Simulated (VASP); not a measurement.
A cell of KI (rock salt) near equilibrium:

```
CELL_PARAMETERS angstrom
      0.00000     3.59309     3.59309
      3.59309     0.00000     3.59309
      3.59309     3.59309     0.00000
ATOMIC_POSITIONS crystal
  K  0.00000 0.00000 0.00000
  I  0.50000 0.50000 0.50000
```

Calculation: PBE GGA, VASP's PBE PAW potentials (set 64) (plane waves; VASP 6.6.1).

Unless said otherwise, spin-orbit coupling is left out, though it shifts the bands of the heavy elements here.

| run | ΔE (meV/atom) | σxx | σyy | σzz | largest shear component, with its sign (GPa) | gap (eV) |
|---|---|---|---|---|---|---|
| as it is | 0.0 | 0.00 | 0.00 | 0.00 | 0.00 | 3.85 |
| after one change | 0.1 | 0.00 | 0.00 | 0.00 | 0.04 | 3.84 |
Stress is in GPa, positive when the cell is compressed; gaps are those on the k-mesh, and 0.00 means metallic.

Which change was made?
A) biaxial strain of -3.0 % in the xz plane
B) shear strain γ_xy = -1.0 %
C) isotropic strain of -3.0 %
D) biaxial strain of -2.0 % in the xy plane

B, shear strain γ_xy = -1.0 %

The compound is KI in the rock salt structure.
